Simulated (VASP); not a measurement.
# BiN (Fm-3m) in VASP: further runs

Runs on BiN. Level: LDA. Tasks: single point, relaxation of cell and atoms.

Program: VASP 6.6.1. These are calculated values, not measurements. Logs are shortened: lines on timing, memory, paths and dates and some standing lists are left out, and cuts for length are marked.

**1. The cell of the first run**

It takes space group Fm-3m (No. 225, cubic). Conventional cell: a = 5.046 Å, b = 5.046 Å, c = 5.046 Å, α = 90.00°, β = 90.00°, γ = 90.00°. Around Bi (site symmetry m-3m) lie 6 N at 2.52 Å. N (site symmetry m-3m) has 6 Bi at 2.52 Å as nearest neighbours.

The cell was built by a generator and needn't be a form met in nature.

**2. Single point, LDA (cell and atoms relaxed tightly for phonons)**

The input, INCAR:

```
SYSTEM = BiN
PREC     = Accurate       ! precision mode
ENCUT    = 520            ! plane-wave cutoff, eV
EDIFF    = 1E-6           ! SCF threshold, eV
ISMEAR   = 0              ! smearing method
SIGMA    = 0.02           ! smearing width, eV
LREAL    = .FALSE.        ! projectors in reciprocal space
LASPH    = .TRUE.         ! aspherical terms in the spheres
NELM     = 60             ! most SCF steps
ALGO     = Normal         ! electronic algorithm
ISIF     = 2              ! what is computed and relaxed
LWAVE    = .FALSE.        ! write WAVECAR
LCHARG   = .FALSE.        ! write CHGCAR
GGA      = CA             ! functional
NBANDS   = 17             ! bands
```

The input, KPOINTS:

```
Automatic mesh
0
G
  12 12 12
  0 0 0
```

The input, POSCAR:

```
BiN
1.0
    0.0000000000      2.5230461916      2.5230461916
    2.5230461916      0.0000000000      2.5230461916
    2.5230461916      2.5230461916      0.0000000000
Bi N
1 1
Direct
    0.0000000000      0.0000000000      0.0000000000
    0.5000000000      0.5000000000      0.5000000000
```

Potentials or basis: VASP PAW LDA potentials, release 64 (Bi_d, N).

Started as:

```console
$ cat potpaw_LDA.64/Bi_d/POTCAR potpaw_LDA.64/N/POTCAR > POTCAR
$ mpirun -np 1 vasp_std > vasp.out
```

OUTCAR:

```text
SYSTEM = BiN
   PREC = Accurate
   ENCUT = 520
   EDIFF = 1E-6
   ISMEAR = 0
   LREAL = .FALSE.
   LASPH = .TRUE.
   NELM = 60
   ISIF = 2
   GGA = CA

 ion  position               nearest neighbor table
   1  0.000  0.000  0.000-   2 2.52   2 2.52   2 2.52   2 2.52   2 2.52   2 2.52
   2  0.500  0.500  0.500-   1 2.52   1 2.52   1 2.52   1 2.52   1 2.52   1 2.52

  LATTYP: Found a face centered cubic cell.
 ALAT       =     5.0460923832

  Lattice vectors:

 A1 = (   0.0000000000,   2.5230461916,   2.5230461916)
 A2 = (   2.5230461916,   0.0000000000,   2.5230461916)
 A3 = (   2.5230461916,   2.5230461916,   0.0000000000)

Analysis of symmetry for initial positions (statically):
=====================================================================
 Subroutine PRICEL returns:
 Original cell was already a primitive cell.

 Routine SETGRP: Setting up the symmetry group for a
 face centered cubic supercell.

 Subroutine GETGRP returns: Found 48 space group operations
 (whereof 48 operations were pure point group operations)
 out of a pool of 48 trial point group operations.

The static configuration has the point symmetry O_h .

Analysis of symmetry for dynamics (positions and initial velocities):
=====================================================================
 Subroutine PRICEL returns:
 Original cell was already a primitive cell.

 Routine SETGRP: Setting up the symmetry group for a
 face centered cubic supercell.

 Subroutine GETGRP returns: Found 48 space group operations
 (whereof 48 operations were pure point group operations)
 out of a pool of 48 trial point group operations.

The dynamic configuration has the point symmetry O_h .

 Subroutine INISYM returns: Found 48 space group operations
 (whereof 48 operations are pure point group operations),
 and found     1 'primitive' translations

----------------------------------------------------------------------------------------

                                     Primitive cell

  volume of cell :      32.1222

  direct lattice vectors                    reciprocal lattice vectors
     0.000000000  2.523046192  2.523046192    -0.198173145  0.198173145  0.198173145
     2.523046192  0.000000000  2.523046192     0.198173145 -0.198173145  0.198173145
     2.523046192  2.523046192  0.000000000     0.198173145  0.198173145 -0.198173145

  length of vectors
     3.568126143  3.568126143  3.568126143     0.343245957  0.343245957  0.343245957

  position of ions in fractional coordinates (direct lattice)
     0.000000000  0.000000000  0.000000000
     0.500000000  0.500000000  0.500000000

[... 77 lines left out ...]
   LREAL  =      F    real-space projection
   EDIFFG = 0.1E-04   stopping-criterion for IOM
   NSW    =      0    number of steps for IOM
   IBRION =     -1    ionic relax: 0-MD 1-quasi-New 2-CG
   NFREE  =      0    steps in history (QN), initial steepest desc. (CG)
   ISIF   =      2    stress and relaxation
   ISYM   =      2    0-nonsym 1-usesym 2-fastsym
   POTIM  = 0.5000    time-step for ionic-motion
   TEBEG  =    0.0;   TEEND  =   0.0 temperature during run
   PSTRESS=    0.0 pullay stress
   NELECT =      20.0000    total number of electrons
   NUPDOWN=      -1.0000    fix difference up-down
   EMIN   =  10.00;   EMAX   =-10.00  energy-range for DOS
   EFERMI =   0.00;   METHOD = LEGACY
   ISMEAR =     0;   SIGMA  =   0.02  broadening in eV -4-tet -1-fermi 0-gaus
   EFERMI_NEDOS =   21; number of points for ismear=-14 and -15
   IALGO  =     38    algorithm
   IMIX   =      4    mixing-type and parameters
     AMIX     =   0.40;   BMIX     =  1.00
     AMIX_MAG =   1.60;   BMIX_MAG =  1.00
  volume/ion in A,a.u.               =      16.06       108.39
  Fermi-wavevector in a.u.,A,eV,Ry     =   1.397922  2.641690 26.588316  1.954186
  Thomas-Fermi vector in A             =   2.521131
   LORBIT       =      0    0 simple, 1 ext, 2 COOP (PROOUT), +10 PAW based schemes
   GGA     = CA    functional components
   LHFCALC =     F    Hartree Fock is set to
   AEXX    =    0.0000 exact exchange contribution
   IVDW    =     0    specifies the selected vdW correction
   LEPSILON=     F    determine dielectric tensor
   LRPA    =     F    only Hartree local field effects (RPA)
 non-spin polarized calculation
 Gauss-broadening in eV      SIGMA  =   0.02
  energy-cutoff  :      520.00
  volume of cell :       32.12
 maximum number of plane-waves:       893
   NGX = 13   NGY = 13   NGZ = 13

 number of electron      19.9999997 magnetization

 Free energy of the ion-electron system (eV)
  ---------------------------------------------------
  ext. energy  EPLUGINS =         0.00000000
  ---------------------------------------------------
  free energy    TOTEN  =       -12.32528169 eV

  energy without entropy =      -12.32528169  energy(sigma->0) =      -12.32528169

 E-fermi :   9.4475     XC(G=0): -11.8425

 val. band max:        9.3445843457   @ k =  -0.2500   0.1667   0.0000
 cond. band min:       9.5464530250   @ k =  -0.4167   0.0833   0.0000
 fundamental gap:      0.2018686793
 Fermi energy:         9.4474918265

 k-point     1 :       0.0000    0.0000    0.0000
  band No.  band energies     occupation
      1     -13.7175      2.00000
      2     -13.7175      2.00000
      3     -13.7175      2.00000
      4     -13.6277      2.00000
      5     -13.6277      2.00000
      6      -7.4888      2.00000
[... 457 lines left out ...]
      4     -13.6069      2.00000
      5     -13.5846      2.00000
      6      -4.3873      2.00000
[... 9 lines left out ...]
     16      22.3588      0.00000
     17      24.2718      0.00000

 [... further k-points ...]

------------------------ aborting loop because EDIFF is reached ----------------------------------------

  FORCE on cell =-STRESS in cart. coord.  units (eV):
  Direction    XX          YY          ZZ          XY          YZ          ZX
  --------------------------------------------------------------------------------------
  -------------------------------------------------------------------------------------
  Total        0.0759944      0.0759944      0.0759944     -0.0000000     -0.0000000      0.0000000
  in kB        3.7904146      3.7904146      3.7904146     -0.0000000     -0.0000000      0.0000000
  external PRESSURE =       3.7904146 kB  Pullay stress =       0.0000000 kB

 VOLUME and BASIS-vectors are now :
 -----------------------------------------------------------------------------
  energy-cutoff  :      520.00
  volume of cell :       32.12
      direct lattice vectors                 reciprocal lattice vectors
     0.000000000  2.523046192  2.523046192    -0.198173145  0.198173145  0.198173145
     2.523046192  0.000000000  2.523046192     0.198173145 -0.198173145  0.198173145
     2.523046192  2.523046192  0.000000000     0.198173145  0.198173145 -0.198173145

 POSITION                                       TOTAL-FORCE (eV/Angst)
 -----------------------------------------------------------------------------------
      0.00000      0.00000      0.00000        -0.000000     -0.000000     -0.000000
      2.52305      2.52305      2.52305         0.000000      0.000000      0.000000
 -----------------------------------------------------------------------------------
    total drift:                                0.000000      0.000000      0.000000

  FREE ENERGIE OF THE ION-ELECTRON SYSTEM (eV)
  ---------------------------------------------------
  free  energy   TOTEN  =       -12.3252816872 eV

  energy  without entropy=      -12.3252816872  energy(sigma->0) =      -12.32528169
```

OSZICAR:

```text
N       E                     dE             d eps       ncg     rms          rms(c)
DAV:   1     0.159780524723E+03    0.15978E+03   -0.10766E+04  2464   0.148E+03
DAV:   2    -0.292426865472E+01   -0.16270E+03   -0.15701E+03  2714   0.368E+02
DAV:   3    -0.141416931841E+02   -0.11217E+02   -0.11151E+02  2910   0.974E+01
DAV:   4    -0.143706919938E+02   -0.22900E+00   -0.22884E+00  3201   0.145E+01
DAV:   5    -0.143779451648E+02   -0.72532E-02   -0.72525E-02  3428   0.239E+00    0.805E+00
DAV:   6    -0.126357320476E+02    0.17422E+01   -0.17742E+01  3412   0.229E+01    0.434E+00
DAV:   7    -0.123454792396E+02    0.29025E+00   -0.18274E+00  2928   0.686E+00    0.157E+00
DAV:   8    -0.123595666610E+02   -0.14087E-01   -0.38072E-01  2609   0.421E+00    0.189E+00
DAV:   9    -0.123254062215E+02    0.34160E-01   -0.76917E-02  2671   0.175E+00    0.336E-01
DAV:  10    -0.123253357471E+02    0.70474E-04   -0.11424E-03  3227   0.212E-01    0.190E-01
DAV:  11    -0.123253043865E+02    0.31361E-04   -0.47395E-04  2722   0.121E-01    0.503E-02
DAV:  12    -0.123252816591E+02    0.22727E-04   -0.61868E-05  2735   0.487E-02    0.464E-03
DAV:  13    -0.123252816872E+02   -0.28082E-07   -0.74160E-07  2210   0.606E-03
   1 F= -.12325282E+02 E0= -.12325282E+02  d E =-.414690E-14
```

It took 42 s on 1 thread of AMD EPYC 7R13 (Zen 3), shared host; peak memory 0.14 GiB.

Results:

```yaml
Free_energy: -12.3253 eV
Pressure: 0.4 GPa
Band_gap_on_the_k_mesh: 0.20 eV, indirect (least direct gap 0.40 eV)
```

Caveat: spin-orbit coupling is left out, which as a rule narrows the gap of such compounds by several tenths of an eV.

**3. Relaxation of cell and atoms, LDA (cell and atoms relaxed tightly for phonons)**

The input, INCAR:

```
SYSTEM = BiN
ALGO = Normal ; EDIFF = 1E-6
EDIFFG = -0.001 ; ENCUT = 600
IBRION = 2 ; ISIF = 3
ISMEAR = 0 ; LASPH = .TRUE.
LCHARG = .FALSE. ; LREAL = .FALSE.
LWAVE = .FALSE. ; NELM = 80
NSW = 80 ; PREC = Accurate
SIGMA = 0.02
```

The input, KPOINTS:

```
k-points
0
G
  12 12 12
  0 0 0
```

The input, POSCAR:

```
BiN
1.0
    0.0000000000      2.5232178191      2.5232178191
    2.5232178191      0.0000000000      2.5232178191
    2.5232178191      2.5232178191      0.0000000000
Bi N
1 1
Direct
    0.0000000000      0.0000000000      0.0000000000
    0.5000000000      0.5000000000      0.5000000000
```

Potentials or basis: VASP PAW LDA potentials, release 64 (Bi_d, N).

Started as:

```console
$ cat potpaw_LDA.64/Bi_d/POTCAR potpaw_LDA.64/N/POTCAR > POTCAR
$ mpirun -np 1 vasp_std > vasp.out
```

It used 59 s of CPU time on 1 thread of AMD EPYC 7R13 Processor (Zen 3), with other jobs on the host, which was overloaded at the time.

The run converged. Its results:

* Free energy: -12.3256 eV
* Relaxed volume: 16.10 Å³/atom
* Relaxed cell: a = 3.571 Å, b = 3.571 Å, c = 3.571 Å, α = 60.00°, β = 60.00°, γ = 60.00°
* Space group after relaxing (to 0.05 Å): Fm-3m (No. 225)
* Energy gained by relaxing: 0.0 meV/atom
* Ionic steps: 3
* Pressure after relaxing: 0.0 GPa
* Band gap on the k mesh: 0.20 eV, indirect (least direct gap 0.40 eV)

Final structure:
```yaml
crystal:
  lattice:
    - [0.00000, 2.52530, 2.52530]
    - [2.52530, 0.00000, 2.52530]
    - [2.52530, 2.52530, 0.00000]
  atoms:
    - { symbol: Bi, position: [0.00000, 0.00000, 0.00000] }
    - { symbol: N, position: [0.50000, 0.50000, 0.50000] }
```

Levels at points of the mesh, in eV from the valence-band top:
| k point | band 6 | band 7 | band 8 | band 9 | band 10 | band 11 | band 12 | band 13 | band 14 |
| --- | --- | --- | --- | --- | --- | --- | --- | --- | --- |
| (0.00, 0.00, 0.00) | -16.80 | -6.92 | -2.39 | -2.39 | -2.39 | 6.50 | 6.50 | 6.50 | 8.81 |
| (0.50, 0.00, 0.00) | -13.92 | -11.79 | -1.74 | -1.74 | -0.93 | 0.82 | 2.51 | 2.51 | 9.17 |
| (0.50, 0.50, 0.00) | -13.31 | -8.84 | -7.22 | -4.31 | -4.31 | 4.53 | 4.99 | 6.06 | 6.06 |

Caveat: spin-orbit coupling is left out, which as a rule narrows the gap of such compounds by several tenths of an eV. A k mesh can miss the band edges.
